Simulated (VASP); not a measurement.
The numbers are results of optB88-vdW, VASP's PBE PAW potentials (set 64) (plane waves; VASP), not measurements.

Input for VASP

**INCAR**
```
# general
SYSTEM   = ZrN
PREC     = Accurate
ENCUT    = 520
LREAL    = .FALSE.
LASPH    = .TRUE.

# electronic loop
EDIFF    = 1E-7
NELM     = 100
ALGO     = Normal
LMAXMIX  = 4

# smearing
ISMEAR   = -5

# functional
GGA      = BO
LUSE_VDW = .TRUE.
AGGAC    = 0.0
PARAM1   = 0.1833333333
PARAM2   = 0.22

# ions
ISIF     = 2

# output
LWAVE    = .FALSE.
LCHARG   = .TRUE.
LORBIT   = 11
NEDOS    = 601
```

### POSCAR
```
ZrN
2.298240
  0.0000000000   1.0000000077   1.0000000077
  1.0000000077   0.0000000000   1.0000000077
  1.0000000077   1.0000000077   0.0000000000
Zr N
1 1
Cartesian
  0.0000000000   0.0000000000   0.0000000000
  1.0000000077   1.0000000077   1.0000000077
```

KPOINTS:
```
Regular mesh
0
G
 15 15 15
0 0 0
```

POTCAR, in this order: Zr_sv N (PBE.64 set). Program: vasp_std.

**Question.** Predict the energy per atom (σ→0), band gap (on the k-mesh).

**Answer.** 
```
Property                                                    Result
------------------------  ----------------------------------------
energy per atom (σ→0)                               -8.254 eV/atom
band gap (on the k-mesh)  none (metal, semimetal or under 0.01 eV)
```

### OSZICAR
```
...
DAV:   9    -0.165090575075E+02    0.80188E-02   -0.66761E-02  3748   0.164E+00    0.422E-01
DAV:  10    -0.165088792199E+02    0.17829E-03   -0.45695E-03  3308   0.770E-01    0.250E-01
DAV:  11    -0.165088625319E+02    0.16688E-04   -0.36127E-04  3228   0.227E-01    0.390E-02
DAV:  12    -0.165088593553E+02    0.31766E-05   -0.97791E-06  4068   0.312E-02    0.456E-03
DAV:  13    -0.165088598675E+02   -0.51222E-06   -0.91690E-07  3504   0.957E-03    0.143E-03
DAV:  14    -0.165088599706E+02   -0.10306E-06   -0.63484E-08  1952   0.255E-03    0.342E-04
DAV:  15    -0.165088599970E+02   -0.26380E-07   -0.15913E-08  1708   0.121E-03
   1 F= -.16508860E+02 E0= -.16508860E+02  d E =0.000000E+00
```

The compound is ZrN in the rock salt structure. It was relaxed first. The electron count is odd and the run is not spin-polarised, which forces a metal.
